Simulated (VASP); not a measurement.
# CH₂F₂: excitations by TDDFT

CH₂F₂, molecule in box, 5 atoms in the cell. PBE0, TDDFT by the Casida equation; PAW potentials F, C, H (PBE set).

Kernel: hybrid exchange, triplet.

## Input

INCAR.step1:
```
SYSTEM = H2CF2
PREC = Accurate
ENCUT = 400
ISMEAR = 0
SIGMA = 0.02
EDIFF = 1E-5
LASPH = .TRUE.
LWAVE = .TRUE.
LCHARG = .FALSE.
NBANDS = 50
```

INCAR.step2:
```
SYSTEM = H2CF2
PREC = Accurate
ENCUT = 400
ISMEAR = 0
SIGMA = 0.02
EDIFF = 1E-7
LASPH = .TRUE.
LWAVE = .TRUE.
LCHARG = .FALSE.
LOPTICS = .TRUE.
ALGO = Normal
NBANDS = 50
NEDOS = 2000
CSHIFT = 0.1
GGA = PE
LHFCALC = .TRUE.
AEXX = 0.25
ISTART = 1
PRECFOCK = Fast
HFRCUT = -1
```

INCAR.step3:
```
SYSTEM = H2CF2
PREC = Accurate
ENCUT = 400
ISMEAR = 0
SIGMA = 0.02
EDIFF = 1E-7
LASPH = .TRUE.
LWAVE = .FALSE.
LCHARG = .FALSE.
ALGO = TDHF
NBANDS = 52
NBANDSO = 10
NBANDSV = 36
IBSE = 2
NBSEEIG = 6
LHARTREE = .TRUE.
LADDER = .TRUE.
LFXC = .TRUE.
ENCUTGW = 150
GGA = PE
LHFCALC = .TRUE.
AEXX = 0.25
ISTART = 1
PRECFOCK = Fast
HFRCUT = -1
ANTIRES = 0
OMEGAMAX = 25
CSHIFT = 0.15
NOMEGA = 1000
LTRIPLET = .TRUE.
```

KPOINTS:
```
k-points
0
Gamma
  1 1 1
```

POSCAR:
```
H2CF2
1.0
   11.2000000000      0.0000000000      0.0000000000
    0.0000000000     11.2000000000      0.0000000000
    0.0000000000      0.0000000000     11.2000000000
F C H
2 1 2
Direct
    0.4032785707      0.5183857182      0.5630874966
    0.5964750029      0.4853142870      0.5644178582
    0.5000107100      0.4998053530      0.4933910743
    0.4863678564      0.4180196459      0.4418553573
    0.5138678600      0.5784749959      0.4372482136
```

Commands (each step's output is kept before the next begins):
```
cat potpaw_PBE.64/F/POTCAR potpaw_PBE.64/C/POTCAR potpaw_PBE.64/H/POTCAR > POTCAR
cp INCAR.step1 INCAR
mpirun -np 4 vasp_gam > vasp.out
cp INCAR.step2 INCAR
mpirun -np 4 vasp_gam > vasp.out
cp INCAR.step3 INCAR
mpirun -np 4 vasp_gam > vasp.out
```

## Result

- First excitation (eV): 8.55
- Binding of the first excitation (eV): 1.109

Lowest excitations:

| Energy (eV) |
|---|
| 8.552 |
| 9.315 |
| 9.491 |
| 9.604 |
| 9.834 |
| 10.152 |
| 10.188 |
| 10.389 |

Make-up of the lowest excitation on this mesh:

| k point | From band | To band | Share |
|---|---|---|---|
| 0.000 0.000 0.000 | 10 | 11 | 0.89 |
| 0.000 0.000 0.000 | 10 | 15 | 0.05 |
| 0.000 0.000 0.000 | 10 | 12 | 0.04 |
| 0.000 0.000 0.000 | 10 | 16 | 0.01 |
| 0.000 0.000 0.000 | 10 | 17 | 0.00 |
| 0.000 0.000 0.000 | 10 | 21 | 0.00 |

The lowest pair of one-particle levels lies at 9.661 eV and the first excitation at 8.552 eV, 1.109 eV lower.

Half of the first excitation's weight sits on 1 of 286 pairs.

Limits: The strengths that the program prints for triplets aren't physical; they are zero without spin-orbit coupling.

VASP 6.6.1 took 108 s on 4 cores (Intel Xeon Platinum 8488C (Sapphire Rapids)), a shared host.
